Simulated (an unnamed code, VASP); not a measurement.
**One calculation of ScSi2, two programs**

File INCAR:

```
ALGO = Normal
EDIFF = 1E-7
ENCUT = 520
GGA = PS
ISIF = 2
ISMEAR = 0
LASPH = True
LCHARG = True
LELF = True
LREAL = Auto
LVHAR = True
LWAVE = False
NBANDS = 60
NELM = 100
PREC = Accurate
SIGMA = 0.1
```

KPOINTS

```
k-points
0
Gamma
  5 5 7
```

Contents of POSCAR:

```
ScSi2
1.0
    7.2375660000      0.2995150000     -0.5439850000
    0.2829190000      6.8186530000     -0.0848790000
   -0.5253270000     -0.0664220000      5.1859340000
Sc Si
5 10
Direct
    0.6373065924      0.5791706503      0.3657979969
    0.7308203141      0.2635124928      0.8512953763
    0.3001497985      0.3190399313      0.5350255625
    0.8505378711      0.8065969941      0.9835395012
    0.3912110766      0.9496881398      0.0432275904
    0.5263979866      0.6123179198      0.8378473449
    0.1999916578      0.6057000783      0.0077602586
    0.2902916202      0.7904310113      0.4965631608
    0.6971298166      0.1734019140      0.3343447006
    0.4138482804      0.3304250761      0.0565586800
    0.9705545614      0.4504900407      0.2076137312
    0.9967327749      0.6775285698      0.5673935437
    0.0641117474      0.1097325974      0.1762477416
    0.0419773830      0.0447630451      0.6790897303
    0.5762319071      0.9488982017      0.5904683202
```

Input for the unnamed code:

```yaml
crystal:
  lattice:
    - [7.237566, 0.299515, -0.543985]
    - [0.282919, 6.818653, -0.084879]
    - [-0.525327, -0.066422, 5.185934]
  atoms:
    - { symbol: Sc, position: [0.6373065924, 0.5791706503, 0.3657979969] }
    - { symbol: Sc, position: [0.7308203141, 0.2635124928, 0.8512953763] }
    - { symbol: Sc, position: [0.3001497985, 0.3190399313, 0.5350255625] }
    - { symbol: Sc, position: [0.8505378711, 0.8065969941, 0.9835395012] }
    - { symbol: Sc, position: [0.3912110766, 0.9496881398, 0.0432275904] }
    - { symbol: Si, position: [0.5263979866, 0.6123179198, 0.8378473449] }
    - { symbol: Si, position: [0.1999916578, 0.6057000783, 0.0077602586] }
    - { symbol: Si, position: [0.2902916202, 0.7904310113, 0.4965631608] }
    - { symbol: Si, position: [0.6971298166, 0.173401914, 0.3343447006] }
    - { symbol: Si, position: [0.4138482804, 0.3304250761, 0.05655868] }
    - { symbol: Si, position: [0.9705545614, 0.4504900407, 0.2076137312] }
    - { symbol: Si, position: [0.9967327749, 0.6775285698, 0.5673935437] }
    - { symbol: Si, position: [0.0641117474, 0.1097325974, 0.1762477416] }
    - { symbol: Si, position: [0.041977383, 0.0447630451, 0.6790897303] }
    - { symbol: Si, position: [0.5762319071, 0.9488982017, 0.5904683202] }
basis:
  ecutwfc: 420
kpoints:
  mp_grid: { grid: [5, 5, 7] }
hamiltonian:
  xc: pbesol
scf:
  occupations: { method: gaussian, width: 0.1 }
  n_extra_bands: 8
output:
  forces: true
  stress: true
  eigenvalues: true
  populations: true
  dos:
    method: { smearing: { sigma: 0.1, scheme: gaussian } }
    projected: true
    de: 0.02
  write_density: true
  write_potential: true
  elf: true
  volumetric_format: npy
```

Alike in both runs: task single point; functional PBEsol; k mesh 5 × 5 × 7; occupations gaussian, width 0.1 eV; no spin polarisation.

```csv
,VASP,unnamed code
version,VASP 6.6.1,unnamed code
potentials or method,"VASP PAW PBE potentials, release 64 (Sc_sv, Si)","scalar-relativistic, plane waves, PAW"
plane-wave cutoff (eV),520,420
valence electrons in the cell,95,95
```

|  | VASP | unnamed code | unnamed code less VASP |
| --- | --- | --- | --- |
| gap on the k mesh at the Fermi level (eV) | none | none | - |
| rms of the force components (eV/Å) | 0.035 | 0.034 | -0.0009 |

VASP's potentials were made for PBE, not for PBEsol. Atom by atom the forces differ by 0.004 eV/Å (rms over components). A gap of «none» marks a metal or a gap that the smearing closes. The functional is the same, so the differences come from potentials, cutoffs and numerics.

Cost of the runs:

|  | unnamed code | VASP |
| --- | --- | --- |
| wall time | 216 s | not given |
| run on | 2 threads | 1 core |
| processor | Arm Neoverse N1 | Intel Xeon 6975P-C (Granite Rapids) |
| launch command | `dft run input.yaml --threads 2 --pin off --max-ram 4096MiB --backend cpu --events-out ev --progress --plain --runs-dir out` | `mpirun -np 1 vasp_std > vasp.out` |

Each run was timed once on a shared host, so it is rough. A time includes anything else that the run computed. The unnamed code was a development build. These times show the scale of the cost.
